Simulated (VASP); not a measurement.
Method: revPBE GGA, VASP's PBE PAW potentials (set 64) (plane waves; VASP).

VASP ran on this input.

KPOINTS:
```
K-points
0
G
  10 10 10
0 0 0
```

File POSCAR:
```
EuO
1
    0.0000000000     2.5100718439     2.5100718439
    2.5100718439     0.0000000000     2.5100718439
    2.5100718439     2.5100718439     0.0000000000
Eu O
1 1
Direct
  0.0000000000   0.0000000000   0.0000000000
  0.5000000000   0.5000000000   0.5000000000
```

### INCAR
```
ALGO = Normal
EDIFF = 1E-7
ENCUT = 520
GGA = RE
ISIF = 2
ISMEAR = -5
LASPH = .TRUE.
LCHARG = .TRUE.
LMAXMIX = 6
LORBIT = 11
LREAL = .FALSE.
LWAVE = .FALSE.
NEDOS = 601
NELM = 100
PREC = Accurate
SYSTEM = EuO
```

POTCAR, in this order: Eu_2 O (PBE.64 set). Program: vasp_std.

What VASP printed:

### OSZICAR
```
       N       E                     dE             d eps       ncg     rms          rms(c)
DAV:   1     0.977030127044E+02    0.97703E+02   -0.62815E+03  1082   0.121E+03
DAV:   2    -0.539328554950E+01   -0.10310E+03   -0.98073E+02  1550   0.333E+02
DAV:   3    -0.143045480052E+02   -0.89113E+01   -0.88114E+01  1624   0.961E+01
DAV:   4    -0.144163253805E+02   -0.11178E+00   -0.11156E+00  1679   0.100E+01
DAV:   5    -0.144169423604E+02   -0.61698E-03   -0.61679E-03  1590   0.605E-01    0.157E+01
DAV:   6    -0.125667597443E+02    0.18502E+01   -0.13055E+01  1648   0.295E+01    0.158E+01
DAV:   7    -0.124839645210E+02    0.82795E-01   -0.53842E-01  1598   0.704E+00    0.944E+00
DAV:   8    -0.125065234099E+02   -0.22559E-01   -0.82127E-02  1603   0.388E+00    0.589E-01
DAV:   9    -0.125065264624E+02   -0.30524E-05   -0.42737E-03  1309   0.605E-01    0.109E-01
DAV:  10    -0.125073258015E+02   -0.79934E-03   -0.10577E-03  1190   0.336E-01    0.866E-02
DAV:  11    -0.125073525137E+02   -0.26712E-04   -0.65098E-05  1622   0.921E-02    0.242E-02
DAV:  12    -0.125073607435E+02   -0.82298E-05   -0.28114E-05  1163   0.482E-02    0.226E-03
DAV:  13    -0.125073610129E+02   -0.26938E-06   -0.11815E-06  1598   0.115E-02    0.174E-03
DAV:  14    -0.125073611489E+02   -0.13599E-06   -0.19160E-07  1182   0.395E-03    0.892E-04
DAV:  15    -0.125073611515E+02   -0.26212E-08   -0.74364E-08   652   0.333E-03
   1 F= -.12507361E+02 E0= -.12507361E+02  d E =0.000000E+00
```

### OUTCAR
```
------------------------ aborting loop because EDIFF is reached ----------------------------------------
  FORCE on cell =-STRESS in cart. coord.  units (eV):
  Direction    XX          YY          ZZ          XY          YZ          ZX
  --------------------------------------------------------------------------------------
  Total        0.0025070      0.0025070      0.0025070      0.0000000      0.0000000     -0.0000000
  in kB        0.1269936      0.1269936      0.1269936      0.0000000      0.0000000     -0.0000000
  external PRESSURE =       0.1269936 kB  Pullay stress =       0.0000000 kB
  volume of cell :       31.63
      direct lattice vectors                 reciprocal lattice vectors
     0.000000000  2.510071844  2.510071844    -0.199197486  0.199197486  0.199197486
     2.510071844  0.000000000  2.510071844     0.199197486 -0.199197486  0.199197486
     2.510071844  2.510071844  0.000000000     0.199197486  0.199197486 -0.199197486
  FREE ENERGIE OF THE ION-ELECTRON SYSTEM (eV)
  ---------------------------------------------------
  free  energy   TOTEN  =       -12.5073611515 eV

  energy  without entropy=      -12.5073611515  energy(sigma->0) =      -12.50736115

 total charge

# of ion       s       p       d       tot
------------------------------------------
    1        0.317   6.836   0.891   8.044
    2        1.559   3.442   0.000   5.001
--------------------------------------------------
tot          1.876  10.277   0.891  13.044
```
(Selected blocks of OUTCAR.)

The 4f electrons are frozen in the core of the lanthanide potential, so 4f levels, which can set the real gap, and their magnetism are missing.

The compound is EuO in the rock salt structure. It was relaxed first, which changed the volume by -7 %.
